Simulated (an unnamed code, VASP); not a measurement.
## HfTe2: VASP beside the unnamed code

One calculation is typed for both programs; each brings its own data sets. How far apart do they land? The cell is taken from a series of runs on this material, whose earlier steps may have relaxed, scaled, displaced or heated it; both programs get it as it stands.

Calculated with the unnamed code; plane waves, with VASP 6.6.1 beside it; PBEsol.

## (1) The structure

The cell holds 3 atoms: 1 Hf and 2 Te. Its edges and angles: a = 3.764 Å, b = 3.764 Å, c = 30.424 Å, α = 90.0°, β = 90.0°, γ = 120.0°. Vacuum lies along c.

## (2) VASP: zone-centre phonons, PBEsol

Second derivatives magnify differences that forces hide, and they need a tight electronic threshold.

Lines of VASP's logs that name or quote its potential files are left out.

Input file INCAR:

```
SYSTEM = HfTe2
PREC = Accurate
ENCUT = 500
EDIFF = 1E-08
NELM = 120
ISMEAR = 1
SIGMA = 0.2
LREAL = .FALSE.
ALGO = Normal
GGA = PS
NBANDS = 17
LASPH = .TRUE.
LORBIT = 11
LWAVE = .FALSE.
LCHARG = .FALSE.
ISIF = 2
IBRION = 8
GGA_COMPAT = .FALSE.
NELMDL = -8
KPAR = 2
```

Input file POSCAR:

```
HfTe2
1.0
    3.7638758423      0.0000000000      0.0000000000
   -1.8819379211      3.2596120961      0.0000000000
    0.0000000000      0.0000000000     30.4240000000
Hf Te
1 2
Direct
    0.0000000000      0.0000000000      0.3286878780
    0.3333333333      0.6666666667      0.3889452624
    0.6666666667      0.3333333333      0.2684304936
```

Input file KPOINTS:

```
Automatic mesh
0
Gamma
12 12 1
0 0 0
```

The projector-augmented-wave data sets are Hf_pv and Te (PBE family, release 64).

On the command line:

```sh
> mpirun -np 2 vasp_std
```

Numbers of over 12 decimals in the logs are rounded to 6 here.

What it wrote:

```text
[banner, memory and clock lines left out]
running    2 mpi-ranks, on    1 nodes
 distrk:  each k-point on    1 cores,    2 groups
 distr:  one band on    1 cores,    1 groups

 POSCAR found type information on POSCAR HfTe
 POSCAR found :  2 types and       3 ions
|                                                                             |
|               ----> ADVICE to this user running VASP <----                  |
|                                                                             |
|     You enforced a specific xc type in the INCAR file but a different       |
|     [... a line on the potential file left out ...]
|     I HOPE YOU KNOW WHAT YOU ARE DOING!                                     |
|                                                                             |

 LDA part: xc-table for (Slater+PW92), standard interpolation
 POSCAR, INCAR and KPOINTS ok, starting setup
 FFT: planning ... GRIDC
 FFT: planning ... GRID_SOFT
 FFT: planning ... GRID
 WAVECAR not read
 entering main loop
       N       E                     dE             d eps       ncg     rms          rms(c)
DAV:   1     0.937078684435E+02    0.93708E+02   -0.85712E+03   814   0.868E+02
DAV:   2    -0.111926132840E+02   -0.10490E+03   -0.10291E+03   870   0.152E+02
DAV:   3    -0.203787109195E+02   -0.91861E+01   -0.91507E+01   933   0.446E+01
DAV:   4    -0.206098591179E+02   -0.23115E+00   -0.23084E+00  1067   0.783E+00
DAV:   5    -0.206128893541E+02   -0.30302E-02   -0.30297E-02  1035   0.892E-01
DAV:   6    -0.206129579498E+02   -0.68596E-04   -0.68591E-04  1052   0.937E-02
DAV:   7    -0.206129597086E+02   -0.17589E-05   -0.17588E-05  1027   0.155E-02
DAV:   8    -0.206129597574E+02   -0.48794E-07   -0.48580E-07  1036   0.200E-03    0.473E+01
DAV:   9    -0.199694596917E+02    0.64350E+00   -0.19381E+00   741   0.613E+00    0.319E+01
DAV:  10    -0.198742422389E+02    0.95217E-01   -0.13785E+00   839   0.605E+00    0.734E+00
DAV:  11    -0.198223358910E+02    0.51906E-01   -0.29631E-01   817   0.254E+00    0.114E+00
DAV:  12    -0.198206955041E+02    0.16404E-02   -0.20011E-02   861   0.723E-01    0.987E-01
DAV:  13    -0.198197175001E+02    0.97800E-03   -0.49151E-03   933   0.348E-01    0.235E-01
DAV:  14    -0.198198599924E+02   -0.14249E-03   -0.52245E-04   822   0.115E-01    0.179E-01
[...]
DAV:  23    -0.198206551561E+02   -0.14149E-04   -0.51101E-07   781   0.162E-03    0.125E-03
DAV:  24    -0.198206594708E+02   -0.43147E-05   -0.10617E-07   818   0.826E-04    0.912E-04
DAV:  25    -0.198206623016E+02   -0.28308E-05   -0.59518E-08   771   0.556E-04    0.216E-04
DAV:  26    -0.198206631756E+02   -0.87396E-06   -0.68331E-09   740   0.245E-04    0.410E-04
DAV:  27    -0.198206634169E+02   -0.24134E-06   -0.11162E-09   694   0.115E-04    0.215E-04
DAV:  28    -0.198206634968E+02   -0.79895E-07    0.20706E-10   651   0.593E-05    0.408E-05
DAV:  29    -0.198206635183E+02   -0.21522E-07    0.52613E-10   573   0.320E-05    0.551E-05
DAV:  30    -0.198206635271E+02   -0.88021E-08    0.57744E-10   587   0.180E-05
   1 F= -.19820664E+02 E0= -.19819884E+02  d E =-.233891E-02
 Linear response reoptimize wavefunctions to high precision
DAV:   1    -0.198206635304E+02   -0.33056E-08    0.60269E-10   591   0.107E-05
DAV:   2    -0.198206635303E+02    0.13642E-09    0.60904E-10   569   0.363E-06
DAV:   3    -0.198206635304E+02   -0.48203E-10    0.61088E-10   409   0.199E-06
 Linear response DOF=           4
 Linear response progress:
  Degree of freedom:   1/  4
       N       E                     dE             d eps       ncg     rms          rms(c)
RMM:   1    -0.213131716921E+00   -0.21313E+00    0.48724E+00  1604   0.132E+01
RMM:   2    -0.221739316771E+00   -0.86076E-02   -0.40171E-02  2242   0.126E+00    0.436E-01
RMM:   3    -0.221379961478E+00    0.35936E-03   -0.22306E-03  3141   0.224E-01    0.128E-01
RMM:   4    -0.221092786481E+00    0.28717E-03   -0.19126E-04  3192   0.663E-02    0.113E-01
RMM:   5    -0.220775251548E+00    0.31753E-03   -0.41448E-05  2982   0.397E-02    0.131E-02
RMM:   6    -0.220729235626E+00    0.46016E-04   -0.44819E-06  3389   0.127E-02    0.283E-03
RMM:   7    -0.220735231311E+00   -0.59957E-05   -0.12750E-06  3069   0.448E-03    0.294E-03
RMM:   8    -0.220734888158E+00    0.34315E-06    0.23865E-07  3337   0.145E-03    0.219E-03
RMM:   9    -0.220734557580E+00    0.33058E-06   -0.17925E-08  3411   0.598E-04    0.102E-04
RMM:  10    -0.220734293355E+00    0.26422E-06   -0.64664E-08  3468   0.262E-04    0.373E-04
RMM:  11    -0.220734291283E+00    0.20725E-08    0.69277E-08  3510   0.123E-04    0.170E-04
 first order change of Fermi-energy  -0.49439E-03
 force on displaced ion       1 direction 1 :  -4.477   0.000   0.000
 Linear response progress:
  Degree of freedom:   2/  4
       N       E                     dE             d eps       ncg     rms          rms(c)
RMM:   1    -0.261120023654E+00   -0.26112E+00    0.53956E+00   720   0.137E+01
RMM:   2    -0.270375363665E+00   -0.92553E-02   -0.43746E-02   992   0.127E+00    0.483E-01
RMM:   3    -0.269721586877E+00    0.65378E-03   -0.31757E-03  1369   0.272E-01    0.229E-01
RMM:   4    -0.269372209156E+00    0.34938E-03   -0.29090E-04  1436   0.849E-02    0.166E-01
RMM:   5    -0.268978210066E+00    0.39400E-03   -0.99703E-05  1305   0.534E-02    0.222E-02
RMM:   6    -0.268942322044E+00    0.35888E-04   -0.20213E-05  1445   0.191E-02    0.738E-03
RMM:   7    -0.268952116672E+00   -0.97946E-05   -0.39043E-05  1450   0.773E-03    0.489E-03
RMM:   8    -0.268960945840E+00   -0.88292E-05   -0.22941E-06  1431   0.512E-03    0.266E-03
RMM:   9    -0.268958621957E+00    0.23239E-05    0.52976E-06  1393   0.279E-03    0.130E-03
RMM:  10    -0.268958567211E+00    0.54746E-07    0.27744E-06  1314   0.211E-03    0.134E-03
RMM:  11    -0.268959305485E+00   -0.73827E-06    0.18302E-06  1416   0.108E-03    0.501E-04
RMM:  12    -0.268958811570E+00    0.49392E-06    0.53176E-07  1269   0.751E-04    0.211E-04
RMM:  13    -0.268957652504E+00    0.11591E-05    0.91996E-07  1309   0.662E-04    0.571E-04
RMM:  14    -0.268957782881E+00   -0.13038E-06    0.34753E-07  1371   0.354E-04    0.317E-04
RMM:  15    -0.268957967105E+00   -0.18422E-06    0.17555E-07  1407   0.248E-04    0.973E-05
RMM:  16    -0.268958265723E+00   -0.29862E-06    0.79913E-08  1383   0.218E-04    0.196E-04
RMM:  17    -0.268958249903E+00    0.15819E-07    0.12908E-07  1390   0.127E-04    0.173E-04
RMM:  18    -0.268958020822E+00    0.22908E-06    0.18385E-07  1403   0.898E-05    0.707E-05
RMM:  19    -0.268957982767E+00    0.38055E-07    0.69638E-08  1465   0.514E-05    0.339E-05
RMM:  20    -0.268957975716E+00    0.70505E-08   -0.47941E-08  1338   0.420E-05    0.191E-05
 first order change of Fermi-energy   0.30039E-03
 force on displaced ion       1 direction 3 :  -0.000  -0.000 -13.880
 Linear response progress:
  Degree of freedom:   3/  4
       N       E                     dE             d eps       ncg     rms          rms(c)
RMM:   1    -0.413574250209E-01   -0.41357E-01    0.40711E-02  6114   0.101E+00
RMM:   2    -0.419867442537E-01   -0.62932E-03   -0.20811E-03  4768   0.240E-01    0.268E-01
RMM:   3    -0.420801923041E-01   -0.93448E-04   -0.25138E-04  4491   0.850E-02    0.167E-01
RMM:   4    -0.422546301892E-01   -0.17444E-03   -0.79244E-05  4410   0.489E-02    0.106E-02
RMM:   5    -0.422402885805E-01    0.14342E-04   -0.53488E-06  4648   0.129E-02    0.657E-03
RMM:   6    -0.422269579994E-01    0.13331E-04   -0.84985E-07  4698   0.517E-03    0.276E-03
RMM:   7    -0.422267014821E-01    0.25652E-06   -0.60247E-08  4860   0.146E-03    0.186E-03
RMM:   8    -0.422253258909E-01    0.13756E-05   -0.26507E-09  4738   0.541E-04    0.559E-04
RMM:   9    -0.422256457293E-01   -0.31984E-06   -0.21238E-08  4951   0.192E-04    0.330E-04
RMM:  10    -0.422256554772E-01   -0.97479E-08    0.19670E-09  4873   0.752E-05    0.834E-05
 first order change of Fermi-energy   0.18412E-03
 force on displaced ion       2 direction 1 :  -3.426  -0.000   0.001
 Linear response progress:
  Degree of freedom:   4/  4
       N       E                     dE             d eps       ncg     rms          rms(c)
RMM:   1    -0.808314169009E-01   -0.80831E-01    0.71663E-02  1543   0.111E+00
RMM:   2    -0.809246521639E-01   -0.93235E-04   -0.27142E-03  1224   0.271E-01    0.496E-01
RMM:   3    -0.808486139079E-01    0.76038E-04   -0.45006E-04  1128   0.106E-01    0.277E-01
RMM:   4    -0.809036698433E-01   -0.55056E-04   -0.11227E-04  1139   0.508E-02    0.705E-02
RMM:   5    -0.809036995114E-01   -0.29668E-07   -0.25844E-05  1093   0.237E-02    0.149E-02
RMM:   6    -0.808902341952E-01    0.13465E-04   -0.21140E-06  1129   0.797E-03    0.902E-03
RMM:   7    -0.808825677173E-01    0.76665E-05   -0.48996E-07  1220   0.355E-03    0.326E-03
RMM:   8    -0.808863094235E-01   -0.37417E-05   -0.85763E-08  1162   0.150E-03    0.270E-03
RMM:   9    -0.808872296022E-01   -0.92018E-06   -0.98567E-09  1261   0.549E-04    0.135E-03
RMM:  10    -0.808877514505E-01   -0.52185E-06   -0.87293E-11  1126   0.273E-04    0.407E-04
RMM:  11    -0.808887996977E-01   -0.10482E-05   -0.66279E-09  1146   0.229E-04    0.133E-04
RMM:  12    -0.808891977556E-01   -0.39806E-06    0.89048E-09  1230   0.185E-04    0.114E-04
RMM:  13    -0.808897717074E-01   -0.57395E-06   -0.29673E-08  1202   0.227E-04    0.976E-05
RMM:  14    -0.808898111572E-01   -0.39450E-07   -0.23767E-09  1261   0.464E-05    0.602E-05
RMM:  15    -0.808899207015E-01   -0.10954E-06    0.19520E-08  1236   0.530E-05    0.436E-05
RMM:  16    -0.808899615998E-01   -0.40898E-07    0.96917E-09  1271   0.534E-05    0.271E-05
RMM:  17    -0.808899344800E-01    0.27120E-07    0.13006E-08  1204   0.331E-05    0.133E-05
RMM:  18    -0.808899285961E-01    0.58839E-08   -0.10830E-08  1171   0.172E-05    0.945E-06
 first order change of Fermi-energy   0.46744E+00
 force on displaced ion       2 direction 3 :  -0.000   0.000  -8.504
 Linear response finished
```

From OUTCAR (step 2):

```text
ion  position               nearest neighbor table
   1  0.000  0.000  0.329-   3 2.84   2 2.84   3 2.84   2 2.84   3 2.84   2 2.84
   2  0.333  0.667  0.389-   1 2.84   1 2.84   1 2.84
   3  0.667  0.333  0.268-   1 2.84   1 2.84   1 2.84

  LATTYP: Found a hexagonal cell.
 ALAT       =     3.7638758423
 C/A-ratio  =     8.0831571696

 Subroutine GETGRP returns: Found 12 space group operations
 (whereof  6 operations were pure point group operations)

The static configuration has the point symmetry C_3v.
 The point group associated with its full space group is D_3d.

 Found     19 irreducible k-points:

   k-points           NKPTS =     19   k-points in BZ     NKDIM =     19   number of bands    NBANDS=     17

   dimension x,y,z NGX =    28 NGY =   28 NGZ =  224
   dimension x,y,z NGXF=    56 NGYF=   56 NGZF=  448

   ENCUT  =  500.0 eV  36.75 Ry    6.06 a.u.   6.86  6.86 55.47*2*pi/ulx,y,z

   NELECT =      22.0000    total number of electrons

 k-points in reciprocal lattice and weights: Automatic mesh
   0.00000000  0.00000000  0.00000000       0.007
   0.08333333  0.00000000  0.00000000       0.042
   0.16666667  0.00000000  0.00000000       0.042
   0.25000000  0.00000000  0.00000000       0.042
   0.33333333  0.00000000  0.00000000       0.042
   0.41666667  0.00000000  0.00000000       0.042
   0.50000000  0.00000000  0.00000000       0.021
   0.08333333  0.08333333  0.00000000       0.042
   0.16666667  0.08333333  0.00000000       0.083
[...]
0.33333333  0.25000000  0.00000000       0.083
   0.33333333  0.33333333  0.00000000       0.014

 average (electrostatic) potential at core
       1 -44.8708       2 -96.0370       3 -96.0370

  Total        1.4869946      1.4869946     -0.0324237      0.0000000      0.0000000      0.0000000
  in kB        6.3826709      6.3826709     -0.1391734      0.0000000      0.0000000      0.0000000
  external PRESSURE =       4.2087228 kB  Pullay stress =       0.0000000 kB

  energy-cutoff  :      500.00
  volume of cell :      373.27
      direct lattice vectors                 reciprocal lattice vectors
     3.763875842  0.000000000  0.000000000     0.265683578  0.153392485  0.000000000
    -1.881937921  3.259612096  0.000000000     0.000000000  0.306784970  0.000000000
     0.000000000  0.000000000 30.424000000     0.000000000  0.000000000  0.032868788

 POSITION                                       TOTAL-FORCE (eV/Angst)
 -----------------------------------------------------------------------------------
      0.00000      0.00000     10.00000         0.000000     -0.000000      0.000000
     -0.00000      2.17307     11.83327         0.000000     -0.000000     -0.006810
      1.88194      1.08654      8.16673        -0.000000      0.000000      0.006810
 -----------------------------------------------------------------------------------
    total drift:                               -0.000000     -0.000000      0.000002

 Eigenvectors and eigenvalues of the dynamical matrix
 ----------------------------------------------------

   1 f  =    5.683924 THz    35.713150 2PiTHz  189.595308 cm-1    23.506812 meV
             X         Y         Z           dx          dy          dz
      0.000000  0.000000 10.000000    -0.000000   -0.000000   -0.766995
     -0.000000  2.173075 11.833271    -0.000000   -0.000000    0.453717
      1.881938  1.086537  8.166729     0.000000    0.000000    0.453717

   2 f  =    4.390134 THz    27.584026 2PiTHz  146.439110 cm-1    18.156128 meV
             X         Y         Z           dx          dy          dz
      0.000000  0.000000 10.000000    -0.000000   -0.000000    0.000000
     -0.000000  2.173075 11.833271    -0.000000   -0.000000    0.707107
      1.881938  1.086537  8.166729     0.000000    0.000000   -0.707107

   3 f  =    3.225092 THz    20.263851 2PiTHz  107.577490 cm-1    13.337903 meV
             X         Y         Z           dx          dy          dz
      0.000000  0.000000 10.000000    -0.644132   -0.417622    0.000000
     -0.000000  2.173075 11.833271     0.380226    0.246519   -0.000000
      1.881938  1.086537  8.166729     0.380226    0.246519    0.000000

   4 f  =    3.225092 THz    20.263851 2PiTHz  107.577490 cm-1    13.337903 meV
             X         Y         Z           dx          dy          dz
      0.000000  0.000000 10.000000     0.417622   -0.644132   -0.000000
     -0.000000  2.173075 11.833271    -0.246519    0.380226   -0.000000
      1.881938  1.086537  8.166729    -0.246519    0.380226   -0.000000

   5 f  =    2.975002 THz    18.692487 2PiTHz   99.235378 cm-1    12.303613 meV
             X         Y         Z           dx          dy          dz
      0.000000  0.000000 10.000000     0.000000    0.000000    0.000000
     -0.000000  2.173075 11.833271     0.593320    0.384671    0.000000
      1.881938  1.086537  8.166729    -0.593320   -0.384671   -0.000000

   6 f  =    2.975002 THz    18.692487 2PiTHz   99.235378 cm-1    12.303613 meV
             X         Y         Z           dx          dy          dz
      0.000000  0.000000 10.000000    -0.000000    0.000000    0.000000
     -0.000000  2.173075 11.833271    -0.384671    0.593320    0.000000
      1.881938  1.086537  8.166729     0.384671   -0.593320    0.000000

   7 f/i=    0.000911 THz     0.005721 2PiTHz    0.030373 cm-1     0.003766 meV
             X         Y         Z           dx          dy          dz
      0.000000  0.000000 10.000000    -0.000000    0.000000   -0.641653
     -0.000000  2.173075 11.833271    -0.000000    0.000000   -0.542347
      1.881938  1.086537  8.166729    -0.000000    0.000000   -0.542347

   8 f/i=    0.002868 THz     0.018021 2PiTHz    0.095670 cm-1     0.011862 meV
             X         Y         Z           dx          dy          dz
      0.000000  0.000000 10.000000    -0.457281   -0.448977   -0.000000
     -0.000000  2.173075 11.833271    -0.387334   -0.380301   -0.000000
      1.881938  1.086537  8.166729    -0.387334   -0.380301   -0.000000

   9 f/i=    0.002868 THz     0.018021 2PiTHz    0.095670 cm-1     0.011862 meV
             X         Y         Z           dx          dy          dz
      0.000000  0.000000 10.000000     0.448977   -0.457281   -0.000000
     -0.000000  2.173075 11.833271     0.380301   -0.387334   -0.000000
      1.881938  1.086537  8.166729     0.380301   -0.387334   -0.000000

 ELASTIC MODULI CONTR FROM IONIC RELAXATION (kBar)
 Direction    XX          YY          ZZ          XY          YZ          ZX
 --------------------------------------------------------------------------------
 XX         -90.9013    -53.1240   -144.5297     -0.0000     50.0425      0.0000
 YY         -53.1240    -90.9013   -144.5297     -0.0000    -50.0425     -0.0000
 ZZ        -144.5297   -144.5297   -290.0717     -0.0000      0.0000     -0.0000
 XY          -0.0000     -0.0000     -0.0000    -18.8886     -0.0000     45.4572
 YZ          50.0425    -50.0425      0.0000     -0.0000   -132.5799     -0.0000
 ZX           0.0000     -0.0000     -0.0000     45.4572     -0.0000   -109.3968
 --------------------------------------------------------------------------------
```

(Continued in part 2 of 2.)

[Lines on the potential files, build, host, timing and source positions are cut from VASP's logs without a mark.]

[Logs are printed without paths, hosts, clocks, repeated set-up lines and the standing remarks that a program may print on its own settings, such as how far it seeks lower states.]

[Hosts, paths, dates, database ids (printed as entryN), source tags and the programs' standing remarks are cut or masked in the printed files.]

[VASP runs that did not converge can be left out without a line of their own.]
